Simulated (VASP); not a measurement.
SiGe (relaxed from the CsCl type structure, space group Pm-3m) is relaxed at rising pressure, each step from the one before. Symmetry mostly holds the structure type, and other phases were not tried. The mesh follows the cell. It changes between 0 and 5 GPa, so the enthalpies relative to 0 GPa share an offset and are good only to some hundredths of an eV per atom: the first rise is smaller than the volumes imply. Differences among the rows from 5 GPa up are free of this change of mesh.

Consider the following.

```cif
data_GeSi
_chemical_formula_sum 'Si1 Ge1'
_space_group_name_H-M_alt 'P 1'
_space_group_IT_number 1
_cell_length_a 3.20142
_cell_length_b 3.20142
_cell_length_c 3.20142
_cell_angle_alpha 90.000
_cell_angle_beta 90.000
_cell_angle_gamma 90.000
loop_
_space_group_symop_operation_xyz
  'x, y, z'
loop_
_atom_site_label
_atom_site_type_symbol
_atom_site_fract_x
_atom_site_fract_y
_atom_site_fract_z
_atom_site_occupancy
Si1 Si 0.00000 0.00000 0.00000 1
Ge1 Ge 0.50000 0.50000 0.50000 1
```

The numbers are results of PBEsol GGA, VASP's PBE PAW potentials (set 64) (plane waves; VASP), not measurements. Numerical set-up: 500 eV cut-off, 11×11×11 Γ-centred mesh, first-order Methfessel-Paxton smearing of 0.10 eV, potentials Si Ge_d.

| P (GPa) | V (Å³/atom) | H − H(0) (eV/atom) | space group | gap on the mesh (eV) | k-mesh |
|---|---|---|---|---|---|
| 0 | 16.41 | 0.000 | Pm-3m | 0.00 | 11×11×11 |
| 5 | 15.61 | 0.474 | Pm-3m | 0.00 | 12×12×12 |
| 10 | 14.96 | 0.951 | Pm-3m | 0.00 | 12×12×12 |
| 20 | 13.97 | 1.852 | Pm-3m | 0.00 | 12×12×12 |
| 30 | 13.23 | 2.700 | Pm-3m | 0.00 | 12×12×12 |
| 45 | 12.40 | 3.899 | Pm-3m | 0.00 | 12×12×12 |

Pressures at which the relaxation failed are left out.

The structure was generated: SiGe was put into the CsCl type type (Pm-3m), which need not be its known phase. VASP warned that the highest band is occupied, so more bands are needed.
